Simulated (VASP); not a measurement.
# A VASP study of LuScAsN (TPSS + D3): structure first, properties next

Aim: relax LuScAsN, then compute properties on the relaxed cell. The steps: rough relaxation of the start cell, relaxing cell and atoms (TPSS + D3), single point with fields (TPSS + D3), band structure (TPSS + D3), total and projected DOS (TPSS + D3), volume scan with TPSS + D3 and fit for TPSS + D3. The cell is invented: it takes the structure of COD entry 9008670, LuN (space group 225 there), with some of its atoms replaced by other elements, volume scaled by an estimate. It may not be a known or stable phase.

Method: TPSS with D3, 4f electrons in the core; plane waves and PAW (Lu_3, As, Sc_sv, N); invented cell, in VASP 6.6.1.

Report form: the programs' logs are mostly left out.

### 1. Starting point

Before any relaxation, the start is as follows. Symmetry: R3m, No. 160, trigonal system. Conventional cell: a = 3.538 Å, b = 3.538 Å, c = 17.331 Å, α = 90.00°, β = 90.00°, γ = 120.00°. Lu has 3 As at 2.50 Å and 3 N at 2.50 Å nearest. As has 3 Sc at 2.50 Å and 3 Lu at 2.50 Å nearest. Nearest to Sc lie 3 As at 2.50 Å and 3 N at 2.50 Å. Nearest to N lie 3 Sc at 2.50 Å and 3 Lu at 2.50 Å. It derives from LuN. it takes the structure of COD entry 9008670, LuN (space group 225 there), with some of its atoms replaced by other elements, volume scaled by an estimate. Farther neighbours and most contacts between anions are not listed.

Coordinates:

```xyz
4
Lattice="1.7688 1.0212 5.7770 -1.7688 1.0212 5.7770 0.0000 -2.0425 5.7770" Properties=species:S:1:pos:R:3 pbc="T T T"
Lu    0.0000    0.0000    0.0000
As    0.0000    0.0000   12.9982
Sc    0.0000    0.0000    8.6655
N     0.0000    0.0000    4.3327
```

### 2. Rough relaxation of the start cell

The start is only an estimate, so a cheap relaxation brings it near a minimum before any careful run. TPSS is an older meta-GGA. A dispersion term adds the long-range attraction that semilocal functionals lack. D3 makes the C6 coefficients depend on coordination; zero damping switches the term off at short range.

INCAR

```
SYSTEM = LuScAsN
PREC = Normal
ENCUT = 520
EDIFF = 1E-05
NELM = 60
ISMEAR = 0
SIGMA = 0.05
LREAL = .FALSE.
ALGO = Normal
METAGGA = TPSS
IVDW = 11
LASPH = .TRUE.
NBANDS = 21
LORBIT = 11
LWAVE = .FALSE.
LCHARG = .FALSE.
KPAR = 2
IBRION = 2
NSW = 40
ISIF = 3
EDIFFG = -0.04
```

POSCAR

```
LuScAsN
1.0
    1.7688330000      1.0212360000      5.7769830000
   -1.7688330000      1.0212360000      5.7769830000
    0.0000000000     -2.0424720000      5.7769830000
Lu As Sc N
1 1 1 1
Direct
    0.0000000000      0.0000000000      0.0000000000
    0.7500000000      0.7500000000      0.7500000000
    0.5000000000      0.5000000000      0.5000000000
    0.2500000000      0.2500000000      0.2500000000
```

KPOINTS

```
Automatic mesh
0
Gamma
5 5 5
0 0 0
```

Potentials, in the order of the species: Lu_3, As, Sc_sv and N (PBE family, release 64).

Launch:

```console
$ mpirun -np 2 vasp_std
```

The job ended after 4.1 min (2 MPI ranks of Intel Xeon 6975P-C (Granite Rapids), shared host; peak memory 0.51 GiB; 8.1 min of CPU time).

The data set Lu_3 holds the 4f electrons frozen in the core, so no f bands or f moments appear. The k-mesh is coarse for a metal. This relaxation is a rough one on cheap settings, only to bring the start near its minimum. The PAW data sets were made with PBE, which is usual practice but a small mismatch for other functionals. The run keeps the 6 symmetry operations of its start, so it cannot find a distortion of lower symmetry.

The steps of the relaxation:

```tsv
step	energy less that of the first step (eV)	largest force (eV/Å)	pressure (GPa)	volume (Å³)
1	0.0000	6.5279	10.42	62.61
2	-1.1221	0.6556	-12.34	72.30
3	-1.3138	0.9251	-8.34	69.30
4	-1.5405	0.6625	2.94	62.60
5	-1.5516	0.3301	0.52	63.73
6	-1.6008	0.2252	0.01	63.68
7	-1.6063	0.3551	-0.29	63.50
8	-1.6191	0.1820	-0.16	63.60
9	-1.6192	0.1784	-0.15	63.59
10	-1.6211	0.0435	0.11	63.44
11	-1.6212	0.0529	0.13	63.46
12	-1.6215	0.0202	-0.16	63.58
```

```tsv
conventional cell, symmetrised	before	after	change
a (Å)	3.538	3.462	-2.1 %
b (Å)	3.538	3.462	-2.1 %
c (Å)	17.331	18.373	+6.0 %
volume (Å³/atom)	15.65	15.89	+1.5 %
```

The atoms that moved most (Å, as changes of fractional coordinates times the final cell):

```tsv
atom	dx	dy	dz	length
Lu1	0.000	0.000	-0.308	0.308
Sc3	0.000	0.000	0.274	0.274
As2	0.000	0.000	0.060	0.060
N4	0.000	0.000	-0.026	0.026
```

Final coordinates:

```
Lu As Sc N
1.0
     1.73115    0.99948    6.12430
    -1.73115    0.99948    6.12430
     0.00000   -1.99896    6.12430
Lu As Sc N
1 1 1 1
Cartesian
  0.0000 0.0000 -0.3081
  0.0000 0.0000 13.8398
  0.0000 0.0000 9.4606
  0.0000 0.0000 4.5671
```

Numbers from this step:

```
electrons                       : 30
bands                           : 21
irreducible k-points            : 19
symmetry operations             : 6
free energy (TOTEN)             : -50.1413 eV
energy at zero smearing         : -50.1404 eV
Fermi energy                    : 5.594 eV
pressure                        : -0.1635 GPa
metallic                        : yes
SCF cycles over all ionic steps : 83
```

It ends with a largest force of 0.020 eV/Å and a pressure of -0.16 GPa.

### 3. Relaxing cell and atoms (TPSS + D3)

Properties are meant for the cell that this level of theory prefers, so cell and atoms are relaxed first (ISIF = 3) until forces and stress are small; EDIFFG sets the threshold.

INCAR

```
SYSTEM = LuScAsN
PREC = Accurate
ENCUT = 520
EDIFF = 1E-06
NELM = 100
ISMEAR = 0
SIGMA = 0.05
LREAL = .FALSE.
ALGO = Normal
METAGGA = TPSS
IVDW = 11
LASPH = .TRUE.
NBANDS = 21
LORBIT = 11
LWAVE = .FALSE.
LCHARG = .FALSE.
KPAR = 2
IBRION = 2
NSW = 60
ISIF = 3
EDIFFG = -0.01
```

POSCAR

```
LuScAsN
1.0
    1.7311471369      0.9994780721      6.1243030377
   -1.7311471369      0.9994780721      6.1243030377
    0.0000000000     -1.9989561442      6.1243030377
Lu As Sc N
1 1 1 1
Direct
    0.9832285560      0.9832285560      0.9832285560
    0.7532729933      0.7532729933      0.7532729933
    0.5149205373      0.5149205373      0.5149205373
    0.2485779134      0.2485779134      0.2485779134
```

KPOINTS

```
Automatic mesh
0
Gamma
8 8 8
0 0 0
```

Launch:

```console
$ mpirun -np 2 vasp_std
```

Wall time 9.4 min (2 MPI ranks); peak memory 0.91 GiB.

Little changed from the start: no atom moved by 0.005 Å and no cell edge by 0.1 %.

This step gave:

```yaml
irreducible_k_points: 65
free_energy_toten: -50.1599 eV
energy_at_zero_smearing: -50.1594 eV
fermi_energy: 5.655 eV
pressure: 0.007315 GPa
scf_cycles_over_all_ionic_steps: 36
```

It ends with a largest force of 0.006 eV/Å and a pressure of 0.01 GPa.

### 4. Single point with fields (TPSS + D3)

A single point on the relaxed cell gives a clean self-consistent state, with density, ELF and potential written out.

Edit INCAR of step 3 so:

```diff
@@ -15,7 +15,5 @@
 LWAVE = .FALSE.
-LCHARG = .FALSE.
-KPAR = 2
-IBRION = 2
-NSW = 60
-ISIF = 3
-EDIFFG = -0.01
+LCHARG = .TRUE.
+ISIF = 2
+LELF = .TRUE.
+LVHAR = .TRUE.
```

POSCAR

```
LuScAsN
1.0
    1.7301589829      0.9989075615      6.1190666973
   -1.7301589829      0.9989075615      6.1190666973
    0.0000000000     -1.9978151229      6.1190666973
Lu As Sc N
1 1 1 1
Direct
    0.9834564242      0.9834564242      0.9834564242
    0.7532391123      0.7532391123      0.7532391123
    0.5147134286      0.5147134286      0.5147134286
    0.2485910349      0.2485910349      0.2485910349
```

KPOINTS is that of step 3.

Launch:

```console
$ mpirun -np 2 vasp_std
```

The job ended after 3.7 min (2 MPI ranks; peak memory 0.62 GiB; 7.4 min of CPU time).

This step gave:

- SCF cycles: 15
- bands: 22
- free energy (TOTEN): -50.1597 eV
- energy at zero smearing: -50.1591 eV
- pressure: 0.002189 GPa

Valence electrons inside each PAW sphere by angular momentum. Sphere charges, by row:

```tsv
atom	s (e)	p (e)	d (e)	tot (e)
Lu1	0.387	6.763	1.226	8.376
As2	1.214	1.729	0.027	2.97
Sc3	2.185	6.189	1.094	9.467
N4	1.251	2.424	0	3.675
```

Electrostatic potential energy in the ac plane of the conventional cell at fractional y = 0.000, with atoms of Lu and As and Sc and N within 0.2 Å of it. With pseudopotentials it is smooth inside the atoms' cores, unlike the true potential.

Ten even steps from '0' (-36 eV) to '9' (3 eV), each cell a mean:
```
55567899876655
66778999998776
99999888889999
99988777788999
56788888888876
30038999986101
11258999997411
88888877788888
99987777778899
99999888889999
45678999998754
11347899986421
44578999988654
99999888889999
99999888889999
99998777788999
99988776778999
11589888889731
23689888889842
99998776788999
99999888889999
99999888889999
88889888889888
56667899987666
```
Columns run along a (3.5 Å; values clipped at the 3rd and 97th percentile), rows up along c (18.4 Å), edges of the conventional cell, whose origin can differ from the input's. Atoms in or near the plane, at fractional coordinates: Lu at (0.00, 0.98), As at (0.00, 0.75), Sc at (0.00, 0.51), N at (0.00, 0.25).

Valence density in the ac plane of the conventional cell at fractional y = 0.000, with atoms of Lu and As and Sc and N within 0.2 Å of it. It is the smooth field of the valence electrons, not physical close to the nuclei.

Ten steps, logarithmic in the rise over the least value, from '0' (0.0 e/Å³) to '9' (8.5 e/Å³), each cell a mean:
```
77653211224577
54332233322344
11112233322111
11111223221111
43332222222333
02443221233432
34443221223443
33222222222233
11112233322111
11122333322111
66432233222356
99753111123689
76532222222456
11222333332211
11122333332211
11112233221111
33222233322233
77643221223567
76543211223467
22222223222222
11112233222111
11122333332211
22222333322222
66542222223466
```
Columns run along a (3.5 Å), rows up along c (18.4 Å), edges of the conventional cell, whose origin can differ from the input's. Atoms in or near the plane, at fractional coordinates: Lu at (0.00, 0.98), As at (0.00, 0.75), Sc at (0.00, 0.51), N at (0.00, 0.25).

ELF in the ac plane of the conventional cell at fractional y = 0.000, with atoms of Lu and As and Sc and N within 0.2 Å of it. It is the smooth field of the valence electrons, not physical close to the nuclei.

Values, 24 rows by 14 columns, each cell a mean:
```
0.04 0.08 0.21 0.25 0.15 0.13 0.20 0.25 0.17 0.12 0.19 0.26 0.15 0.06
0.18 0.18 0.17 0.17 0.26 0.46 0.60 0.63 0.56 0.38 0.22 0.16 0.17 0.18
0.12 0.13 0.15 0.20 0.28 0.33 0.35 0.36 0.35 0.31 0.25 0.18 0.14 0.12
0.41 0.36 0.25 0.14 0.08 0.08 0.11 0.13 0.10 0.07 0.09 0.17 0.30 0.38
0.80 0.80 0.75 0.63 0.43 0.22 0.12 0.10 0.14 0.30 0.50 0.69 0.78 0.80
0.52 0.62 0.76 0.81 0.77 0.58 0.34 0.26 0.41 0.68 0.79 0.80 0.71 0.58
0.69 0.73 0.80 0.80 0.71 0.48 0.27 0.20 0.33 0.58 0.75 0.81 0.78 0.71
0.76 0.72 0.60 0.42 0.25 0.14 0.11 0.11 0.12 0.17 0.30 0.48 0.66 0.74
0.30 0.25 0.16 0.11 0.10 0.13 0.16 0.17 0.15 0.12 0.10 0.12 0.20 0.27
0.12 0.13 0.16 0.22 0.31 0.38 0.41 0.41 0.40 0.35 0.28 0.20 0.14 0.13
0.47 0.43 0.31 0.20 0.23 0.42 0.55 0.58 0.52 0.34 0.20 0.23 0.36 0.45
0.83 0.81 0.72 0.47 0.13 0.10 0.19 0.22 0.16 0.08 0.23 0.58 0.77 0.82
0.50 0.46 0.36 0.24 0.25 0.41 0.54 0.58 0.51 0.34 0.23 0.27 0.40 0.48
0.10 0.14 0.26 0.46 0.65 0.75 0.78 0.78 0.77 0.72 0.59 0.38 0.20 0.12
0.15 0.18 0.29 0.44 0.57 0.65 0.67 0.68 0.67 0.62 0.53 0.39 0.24 0.16
0.15 0.14 0.14 0.14 0.17 0.20 0.23 0.24 0.22 0.19 0.16 0.14 0.14 0.14
0.60 0.55 0.41 0.24 0.13 0.13 0.15 0.16 0.14 0.12 0.16 0.29 0.48 0.58
0.54 0.68 0.79 0.71 0.49 0.23 0.12 0.09 0.14 0.32 0.58 0.76 0.77 0.62
0.61 0.72 0.78 0.68 0.45 0.20 0.10 0.08 0.12 0.28 0.54 0.73 0.77 0.68
0.47 0.43 0.32 0.18 0.09 0.08 0.12 0.14 0.11 0.07 0.11 0.23 0.37 0.44
0.11 0.13 0.17 0.24 0.30 0.33 0.35 0.35 0.34 0.32 0.28 0.21 0.15 0.12
0.13 0.18 0.31 0.50 0.66 0.74 0.77 0.78 0.77 0.72 0.61 0.43 0.25 0.16
0.10 0.12 0.19 0.34 0.53 0.68 0.75 0.76 0.73 0.63 0.47 0.28 0.16 0.11
0.15 0.18 0.23 0.22 0.18 0.24 0.35 0.40 0.32 0.20 0.18 0.23 0.22 0.17
```
Columns run along a (3.5 Å), rows up along c (18.4 Å), edges of the conventional cell, whose origin can differ from the input's. Atoms in or near the plane, at fractional coordinates: Lu at (0.00, 0.98), As at (0.00, 0.75), Sc at (0.00, 0.51), N at (0.00, 0.25).

In this run the pressure is 0.00 GPa, small enough to go on.

### 5. Band structure (TPSS + D3)

The mesh alone shows little of the dispersion and can miss band extrema, so KPOINTS_OPT adds a path through the symmetry points after the self-consistent cycle.

Edit INCAR of step 4 so:

```diff
@@ -12,8 +12,6 @@
 LASPH = .TRUE.
-NBANDS = 21
+NBANDS = 29
 LORBIT = 11
 LWAVE = .FALSE.
-LCHARG = .TRUE.
-ISIF = 2
-LELF = .TRUE.
-LVHAR = .TRUE.
+LCHARG = .FALSE.
+KPAR = 2
```

POSCAR is that of step 4.

KPOINTS is that of step 4.

KPOINTS_OPT

```
Line mode
16
Line-mode
Reciprocal
  0.00000000   0.00000000   0.00000000 GAMMA
  0.50000000   0.00000000   0.00000000 L

  0.50000000   0.00000000   0.00000000 L
  0.50000000   0.18443264  -0.18443264 B1

  0.81556736   0.50000000   0.18443264 B
  0.50000000   0.50000000   0.50000000 Z

  0.50000000   0.50000000   0.50000000 Z
  0.00000000   0.00000000   0.00000000 GAMMA

  0.00000000   0.00000000   0.00000000 GAMMA
  0.34221632   0.00000000  -0.34221632 X

  0.65778368   0.34221632   0.00000000 Q
  0.50000000   0.50000000   0.00000000 F

  0.50000000   0.50000000   0.00000000 F
  0.65778368   0.65778368   0.18443264 P1

  0.65778368   0.65778368   0.18443264 P1
  0.50000000   0.50000000   0.50000000 Z

  0.50000000   0.00000000   0.00000000 L
  0.81556736   0.34221632   0.34221632 P
```

Launch:

```console
$ mpirun -np 2 vasp_std
```

Run time: 11 min. Hardware: 2 MPI ranks; peak memory 1 GiB.

Spin-orbit coupling is off here; with elements this heavy it splits and shifts levels by tenths of an eV or more.

This step gave:

```
bands    : 29
pressure : 0.009124 GPa
```

Electronic bands along the path, in eV, zero at the Fermi level; # counts the bands kept:

```tsv
point	#3	#4	#5	#6	#7	#8	#9	#10
Γ	-3.47	-1.05	1.05	1.05	1.06	1.46	1.46	2.66
0.53 of the way	-3.34	-2.83	-2.05	-0.39	0.55	2.30	2.60	2.78
L	-3.50	-3.32	-2.89	-0.85	0.20	2.06	3.12	3.24
0.53 of the way	-3.61	-3.45	-2.85	-2.25	1.09	2.42	2.82	3.54
B1	-3.73	-3.34	-2.86	-2.75	1.46	2.22	2.53	3.48
jump to B	-3.73	-3.34	-2.86	-2.75	1.46	2.22	2.53	3.48
0.53 of the way	-3.36	-2.37	-2.26	-0.99	0.91	1.64	2.71	3.14
Z	-3.35	-3.35	0.09	0.09	1.80	1.81	1.81	2.69
0.53 of the way	-3.42	-2.22	0.51	0.51	1.61	1.63	1.63	2.76
Γ	-3.47	-1.05	1.05	1.05	1.06	1.46	1.46	2.66
0.47 of the way	-3.43	-2.66	-2.28	-1.07	1.32	1.68	2.55	2.96
X	-3.71	-3.41	-2.86	-2.77	1.56	2.21	2.45	3.53
jump to Q	-3.71	-3.41	-2.86	-2.77	1.56	2.21	2.45	3.53
0.53 of the way	-3.61	-3.19	-2.27	-2.18	0.28	2.60	3.17	3.27
F	-3.43	-3.30	-2.00	-0.99	-0.54	3.02	3.31	3.56
0.47 of the way	-3.43	-3.31	-2.05	-0.93	-0.55	3.02	3.28	3.52
P1	-3.41	-3.32	-2.19	-0.75	-0.59	3.01	3.21	3.34
0.47 of the way	-3.35	-2.63	-2.08	-0.23	0.09	2.33	2.50	3.12
Z	-3.35	-3.35	0.09	0.09	1.80	1.81	1.81	2.69
jump to L	-3.50	-3.32	-2.89	-0.85	0.20	2.06	3.12	3.24
0.53 of the way	-3.41	-3.36	-2.67	-0.75	-0.19	2.51	3.16	3.23
P	-3.41	-3.32	-2.19	-0.75	-0.59	3.01	3.21	3.34
```

Of the projections kept (Lu, As, Sc, N), the largest for each band there; the rest of the weight can lie on other orbitals:

```tsv
point	#3	#4	#5	#6	#7	#8	#9	#10
Γ	N 0.57	N 0.43	As 0.55	As 0.55	Sc 0.58	Sc 0.68	Sc 0.68	Sc 0.56
L	N 0.53	N 0.61	As 0.36	As 0.57	Sc 0.57	Lu 0.40	Sc 0.77	Sc 0.93
B1	N 0.43	As 0.42	N 0.44	As 0.40	Sc 0.56	Sc 0.63	Sc 0.76	Sc 0.52
B	N 0.43	As 0.42	N 0.44	As 0.40	Sc 0.56	Sc 0.63	Sc 0.76	Sc 0.52
Z	N 0.61	N 0.61	As 0.45	As 0.45	Sc 0.80	Sc 0.85	Sc 0.85	Lu 0.72
Γ	N 0.57	N 0.43	As 0.55	As 0.55	Sc 0.58	Sc 0.68	Sc 0.68	Sc 0.56
```

There is no gap at this level.

### 6. Total and projected DOS (TPSS + D3)

A density of states needs more k-points than a total energy; ISMEAR = -5 takes tetrahedra, and LORBIT projects the states on the PAW spheres. The mesh is finer than in the run before.

Edit INCAR of step 5 so:

```diff
@@ -5,3 +5,3 @@
 NELM = 100
-ISMEAR = 0
+ISMEAR = -5
 SIGMA = 0.05
@@ -17 +17,2 @@
 KPAR = 2
+NEDOS = 2001
```

POSCAR is that of step 5.

KPOINTS

```
Automatic mesh
0
Gamma
11 11 11
0 0 0
```

Launch:

```console
$ mpirun -np 2 vasp_std
```

Elapsed: 11 min, on 2 MPI ranks; peak memory 1.1 GiB; 22 min of CPU time.

With tetrahedra the forces and stress of a metal are not exact derivatives of the energy.

Numbers from this step:

```yaml
irreducible_k_points: 146
free_energy_toten: -50.1513 eV
fermi_energy: 5.637 eV
pressure: 0.08689 GPa
dos_at_the_fermi_level: 1.079 states/eV/cell
```

The density of states has structure finer than the step of the table below, so its rows give means over 0.5 eV, whole bins alone (the curve runs from -12.0 to 2.72 eV). Peaks (eV: height): total -4.83: 3.93, -4.00: 6.37, -3.35: 13.5, -2.84: 3.96; Sc d -3.35: 1.32, -2.84: 0.429, 1.18: 0.664, 1.93: 1.37; N p -4.83: 0.899, -4.00: 1.73, -3.35: 5.36; As p -4.07: 0.596, -3.18: 0.380, -2.84: 0.922, -2.67: 0.817; Lu d -4.00: 0.473, -3.35: 1.64, -2.84: 0.384, 0.77: 0.343.

States under -12.0 eV and over 2.7 eV are left out. The density of states by energy, zero at the Fermi level; means over each step; values in states/eV/cell:

```tsv
energy (eV)	total	Sc d	N p	As p	Lu d	As s
-11.5	0.724	0.00336	0.00120	0.00165	0.00631	0.377
-11.0	0.931	0.00996	0.00151	0.00402	0.0165	0.512
-10.5	1.58	0.0261	0.00163	0.00428	0.0386	0.934
-10.0	0.687	0.0140	4.1e-4	6.4e-4	0.0209	0.423
-9.5	0	0	0	0	0	0
-9.0	0	0	0	0	0	0
-8.5	0	0	0	0	0	0
-8.0	0	0	0	0	0	0
-7.5	0	0	0	0	0	0
-7.0	0	0	0	0	0	0
-6.5	0	0	0	0	0	0
-6.0	0.0392	0.00157	0.00625	0.00396	0.00253	8.0e-5
-5.5	0.757	0.0328	0.135	0.0741	0.0525	0.00437
-5.0	2.77	0.135	0.606	0.222	0.203	0.0182
-4.5	0.988	0.0458	0.189	0.119	0.0667	0.00867
-4.0	3.23	0.143	0.830	0.281	0.240	0.0389
-3.5	5.63	0.472	2.05	0.242	0.644	0.00657
-3.0	2.28	0.226	0.381	0.407	0.220	0.00906
-2.5	3.01	0.293	0.365	0.679	0.260	0.0110
-2.0	1.73	0.158	0.195	0.421	0.150	0.00838
-1.5	1.08	0.130	0.0660	0.281	0.111	0.00588
-1.0	1.17	0.183	0.0242	0.328	0.134	0.00405
-0.5	0.947	0.172	0.0188	0.266	0.113	0.00244
0.0	1.09	0.266	0.0330	0.223	0.167	0.00185
0.5	1.42	0.470	0.0555	0.124	0.277	0.00443
1.0	1.49	0.583	0.0621	0.0727	0.283	0.00544
1.5	0.778	0.364	0.0291	0.0260	0.136	0.00287
2.0	2.45	1.22	0.0767	0.0892	0.381	0.00966
```

Force by atom:

```tsv
atom	x (eV/Å)	y (eV/Å)	z (eV/Å)	size
Lu1	0.0000	0.0000	0.0490	0.0490
As2	0.0000	0.0000	0.0182	0.0182
Sc3	0.0000	0.0000	-0.0795	0.0795
N4	0.0000	0.0000	0.0124	0.0124
```

The finer mesh and the other smearing move the Fermi level by -0.02 eV from the 8×8×8 run, a small shift, which tests the Fermi level alone. Of the states within 0.3 eV of the Fermi level, the largest shares in the PAW spheres are Sc d 25 %, As p 20 % and Lu d 15 %. The rest lies in smaller channels or between the spheres.

### 7. Volume scan with TPSS + D3

An equation of state needs energies on both sides of the minimum, all on one mesh and cutoff.

INCAR

```
SYSTEM = LuScAsN
PREC = Accurate
ENCUT = 520
EDIFF = 1E-06
NELM = 100
ISMEAR = 0
SIGMA = 0.05
LREAL = .FALSE.
ALGO = Normal
METAGGA = TPSS
IVDW = 11
LASPH = .TRUE.
NBANDS = 21
LORBIT = 11
LWAVE = .FALSE.
LCHARG = .FALSE.
KPAR = 2
ISIF = 2
```

POSCAR

```
LuScAsN
1.0
    1.6948397055      0.9785159711      5.9941527350
   -1.6948397055      0.9785159711      5.9941527350
    0.0000000000     -1.9570319422      5.9941527350
Lu As Sc N
1 1 1 1
Direct
    0.9834564242      0.9834564242      0.9834564242
    0.7532391123      0.7532391123      0.7532391123
    0.5147134286      0.5147134286      0.5147134286
    0.2485910349      0.2485910349      0.2485910349
```

KPOINTS

```
Automatic mesh
0
Gamma
8 8 8
0 0 0
```

Launch:

```console
$ mpirun -np 2 vasp_std
```

It took 3.8 min on 2 MPI ranks; peak memory 0.87 GiB.

The scan keeps the cell's shape and the fractional positions fixed.

This step gave:

| Item | Value |
| --- | --- |
| bands | 21 |
| irreducible k-points | 65 |
| free energy (TOTEN) | -50.0464 eV |
| energy at zero smearing | -50.0457 eV |
| Fermi energy | 6.116 eV |
| pressure | 9.514 GPa |

Force by atom:

```tsv
atom	x (eV/Å)	y (eV/Å)	z (eV/Å)	size
Lu1	0.000	0.000	0.021	0.021
As2	0.000	0.000	-0.002	0.002
Sc3	0.000	0.000	0.097	0.097
N4	0.000	0.000	-0.115	0.115
```

The pressure here is 9.51 GPa.

### 8. Volume scan with TPSS + D3 (run 2)

INCAR is that of step 7.

POSCAR

```
LuScAsN
1.0
    1.7067755897      0.9854071557      6.0363664690
   -1.7067755897      0.9854071557      6.0363664690
    0.0000000000     -1.9708143114      6.0363664690
Lu As Sc N
1 1 1 1
Direct
    0.9834564242      0.9834564242      0.9834564242
    0.7532391123      0.7532391123      0.7532391123
    0.5147134286      0.5147134286      0.5147134286
    0.2485910349      0.2485910349      0.2485910349
```

KPOINTS is that of step 7.

Launch:

```console
$ mpirun -np 2 vasp_std
```

Elapsed: 4 min, on 2 MPI ranks; peak memory 0.86 GiB; 7.9 min of CPU time.

This step gave:

```
free energy (TOTEN)     : -50.1097 eV
energy at zero smearing : -50.1090 eV
Fermi energy            : 5.957 eV
pressure                : 6.005 GPa
```

Force by atom:

```tsv
atom	x (eV/Å)	y (eV/Å)	z (eV/Å)	size
Lu1	0.0000	0.0000	0.0105	0.0105
As2	0.0000	0.0000	-0.0013	0.0013
Sc3	0.0000	0.0000	0.0630	0.0630
N4	0.0000	0.0000	-0.0722	0.0722
```

The pressure falls from 9.51 to 6.01 GPa.

The run ends at a pressure of 6.01 GPa, with forces up to 0.072 eV/Å.

[end of part 1 of 2]

[Lines on the potential files, build, host, timing and source positions are cut from VASP's logs without a mark.]

[Logs are printed without paths, hosts, clocks, repeated set-up lines and the standing remarks that a program may print on its own settings, such as how far it seeks lower states.]

[Hosts, paths, dates, database ids (printed as entryN), source tags and the programs' standing remarks are cut or masked in the printed files.]

[A measured line is paired with the nearest computed mode of its activity, which favours agreement.]

[In band tables of VASP the shares of atoms and orbitals are scaled to a sum of 1 inside the atoms' spheres.]
